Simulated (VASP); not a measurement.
A convergence study with VASP on ZrSe₂ (1T layered): one setting is varied, all else stays as given below, so the limit is that of these other settings.

```
CELL_PARAMETERS angstrom
      1.88500    -3.26492     0.00000
      1.88500     3.26492     0.00000
      0.00000     0.00000     6.14000
ATOMIC_POSITIONS crystal
  Zr 0.00000 0.00000 0.00000
  Se 0.33333 0.66667 0.25500
  Se 0.66667 0.33333 0.74500
```

Calculation: PBE GGA, VASP's PBE PAW potentials (set 64) (plane waves; VASP). The tightest run used: 550 eV cut-off, 12×12×6 Monkhorst-Pack mesh, Gaussian smearing of 0.050 eV, potentials Zr_sv Se.

Task: The settings run are 1×1×1 mesh; 2×2×1 mesh; 3×3×2 mesh; 4×4×2 mesh; 5×5×2 mesh; 6×6×3 mesh; 7×7×4 mesh; 8×8×4 mesh; 9×9×4 mesh; 10×10×5 mesh; 11×11×6 mesh; 12×12×6 mesh. From which on does the stress (every component) stay within 0.5 GPa of the tightest run?

Result: From 4×4×2 mesh on: it is off by 0.27 there and by no more than 0.5 in any finer run, while 3×3×2 mesh is off by 2.16.
| setting | E (eV/atom) | pressure (GPa) | irreducible k-points | difference judged (GPa) |
|---|---|---|---|---|
| 1×1×1 mesh | -3.2647 | 26.87 | 1 | 35.89 |
| 2×2×1 mesh | -6.6569 | 1.24 | 2 | 3.08 |
| 3×3×2 mesh | -6.4286 | 3.69 | 4 | 2.16 |
| 4×4×2 mesh | -6.5333 | 2.37 | 10 | 0.27 |
| 5×5×2 mesh | -6.5075 | 2.72 | 7 | 0.38 |
| 6×6×3 mesh | -6.5215 | 2.53 | 33 | 0.05 |
| 7×7×4 mesh | -6.5169 | 2.61 | 24 | 0.12 |
| 8×8×4 mesh | -6.5204 | 2.54 | 72 | 0.02 |
| 9×9×4 mesh | -6.5192 | 2.57 | 38 | 0.04 |
| 10×10×5 mesh | -6.5199 | 2.55 | 140 | 0.00 |
| 11×11×6 mesh | -6.5197 | 2.56 | 78 | 0.01 |
| 12×12×6 mesh | -6.5199 | 2.55 | 234 | 0.00 |

Left out are rungs that failed or repeat a setting and relaxations that didn't move; long series are thinned to 24 rows.

The compound is ZrSe2 in the 1T layered structure. The cell was not relaxed at this level.
